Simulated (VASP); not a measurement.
These are PBEsol GGA, VASP's PBE PAW potentials (set 64) (plane waves; VASP 6.6.1) values and carry that method's errors.

VASP input:

**INCAR**
```
GGA  =  PS   # PBEsol
NEDOS  =  601   # DOS grid
ISIF  =  2   # forces and stress, cell fixed
ENCUT  =  400   # plane-wave cut-off (eV)
ALGO  =  Normal
LCHARG  =  T
NELM  =  100
PREC  =  Accurate
LREAL  =  F
ISMEAR  =  -5
EDIFF  =  1E-7
SYSTEM  =  K2S
LASPH  =  T   # aspherical one-centre terms
LORBIT  =  11
LWAVE  =  F
```

### KPOINTS
```
Automatic mesh
0
Gamma
6 6 6
0 0 0
```

File POSCAR:
```
K2S
7.3348570
  0.0000000000   0.5000000139   0.5000000139
  0.5000000139   0.0000000000   0.5000000139
  0.5000000139   0.5000000139   0.0000000000
K S
2 1
direct
  0.2500000000   0.2500000000   0.2500000000
  0.7500000000   0.7500000000   0.7500000000
  0.0000000000   0.0000000000   0.0000000000
```

POTCAR, in this order: K_sv S (PBE.64 set). Program: vasp_std.

The run wrote:

OUTCAR:
```
 ion  position               nearest neighbor table
   1  0.250  0.250  0.250-   3 3.18   3 3.18   3 3.18   3 3.18   2 3.67   2 3.67   2 3.67   2 3.67
                             2 3.67   2 3.67
   2  0.750  0.750  0.750-   3 3.18   3 3.18   3 3.18   3 3.18   1 3.67   1 3.67   1 3.67   1 3.67
                             1 3.67   1 3.67
   3  0.000  0.000  0.000-   2 3.18   2 3.18   2 3.18   1 3.18   2 3.18   1 3.18   1 3.18   1 3.18
  LATTYP: Found a face centered cubic cell.
 ALAT       =     7.3348572040
 Subroutine PRICEL returns:
 Original cell was already a primitive cell.
 Subroutine GETGRP returns: Found 48 space group operations
The static configuration has the point symmetry O_h .
The dynamic configuration has the point symmetry O_h .
 Subroutine INISYM returns: Found 48 space group operations
 Subroutine IBZKPT returns following result:
 Found     16 irreducible k-points:

 Following reciprocal coordinates:
            Coordinates               Weight
  0.000000  0.000000  0.000000      1.000000
  0.166667  0.000000  0.000000      8.000000
  0.333333  0.000000  0.000000      8.000000
  0.500000  0.000000  0.000000      4.000000
  0.166667  0.166667  0.000000      6.000000
  0.333333  0.166667  0.000000     24.000000
  0.500000  0.166667  0.000000     24.000000
 -0.333333  0.166667  0.000000     24.000000
 -0.166667  0.166667  0.000000     12.000000
  0.333333  0.333333  0.000000      6.000000
  0.500000  0.333333  0.000000     24.000000
 -0.333333  0.333333  0.000000     12.000000
  0.500000  0.500000  0.000000      3.000000
  0.500000  0.333333  0.166667     24.000000
 -0.333333  0.333333  0.166667     24.000000
 -0.333333  0.500000  0.166667     12.000000
   k-points           NKPTS =     16   k-points in BZ     NKDIM =     16   number of bands    NBANDS=     16
   number of dos      NEDOS =    601   number of ions     NIONS =      3
   total plane-waves  NPLWV =  46656
   dimension x,y,z NGX =    36 NGY =   36 NGZ =   36
   dimension x,y,z NGXF=    72 NGYF=   72 NGZF=   72
...
```

**OSZICAR**
```
       N       E                     dE             d eps       ncg     rms          rms(c)
DAV:   1     0.135716286621E+03    0.13572E+03   -0.99248E+03   520   0.106E+03
DAV:   2    -0.135643528632E+01   -0.13707E+03   -0.13626E+03   608   0.310E+02
DAV:   3    -0.110003677669E+02   -0.96439E+01   -0.96249E+01   984   0.663E+01
DAV:   4    -0.111889234910E+02   -0.18856E+00   -0.18853E+00   704   0.853E+00
DAV:   5    -0.111971044425E+02   -0.81810E-02   -0.81809E-02   840   0.116E+00    0.531E+00
DAV:   6    -0.993650423505E+01    0.12606E+01   -0.38735E+00   568   0.876E+00    0.480E+00
DAV:   7    -0.985776643912E+01    0.78738E-01   -0.98587E-01   656   0.381E+00    0.362E+00
DAV:   8    -0.987280929428E+01   -0.15043E-01   -0.27217E-01   600   0.237E+00    0.853E-01
DAV:   9    -0.985989606112E+01    0.12913E-01   -0.85732E-02   608   0.100E+00    0.481E-01
DAV:  10    -0.986348524370E+01   -0.35892E-02   -0.65674E-03   544   0.397E-01    0.102E-01
DAV:  11    -0.986356481801E+01   -0.79574E-04   -0.13831E-03   784   0.134E-01    0.883E-02
DAV:  12    -0.986377327285E+01   -0.20845E-03   -0.51508E-04   528   0.920E-02    0.405E-02
DAV:  13    -0.986377555881E+01   -0.22860E-05   -0.26380E-05   816   0.208E-02    0.809E-03
DAV:  14    -0.986377437909E+01    0.11797E-05   -0.12987E-05   648   0.125E-02    0.934E-03
DAV:  15    -0.986377424780E+01    0.13129E-06   -0.66367E-07   640   0.443E-03    0.438E-03
DAV:  16    -0.986377434313E+01   -0.95324E-07   -0.56524E-07   424   0.305E-03
   1 F= -.98637743E+01 E0= -.98637743E+01  d E =0.000000E+00
```

**OUTCAR**
```
------------------------ aborting loop because EDIFF is reached ----------------------------------------
  FORCE on cell =-STRESS in cart. coord.  units (eV):
  Direction    XX          YY          ZZ          XY          YZ          ZX
  --------------------------------------------------------------------------------------
  Total        0.0513480      0.0513480      0.0513480      0.0000000     -0.0000000      0.0000000
  in kB        0.8339105      0.8339105      0.8339105      0.0000000     -0.0000000      0.0000000
  external PRESSURE =       0.8339105 kB  Pullay stress =       0.0000000 kB
  volume of cell :       98.65
      direct lattice vectors                 reciprocal lattice vectors
     0.000000000  3.667428602  3.667428602    -0.136335306  0.136335306  0.136335306
     3.667428602  0.000000000  3.667428602     0.136335306 -0.136335306  0.136335306
     3.667428602  3.667428602  0.000000000     0.136335306  0.136335306 -0.136335306
  FREE ENERGIE OF THE ION-ELECTRON SYSTEM (eV)
  ---------------------------------------------------
  free  energy   TOTEN  =        -9.8637743431 eV

  energy  without entropy=       -9.8637743431  energy(sigma->0) =       -9.86377434

 total charge

# of ion       s       p       d       tot
------------------------------------------
    1        1.966   5.563   0.038   7.566
    2        1.966   5.563   0.038   7.566
    3        1.310   2.383   0.000   3.693
--------------------------------------------------
tot          5.242  13.509   0.075  18.826
```
(Selected blocks of OUTCAR.)

The compound is K2S in the antifluorite structure. It was relaxed first.
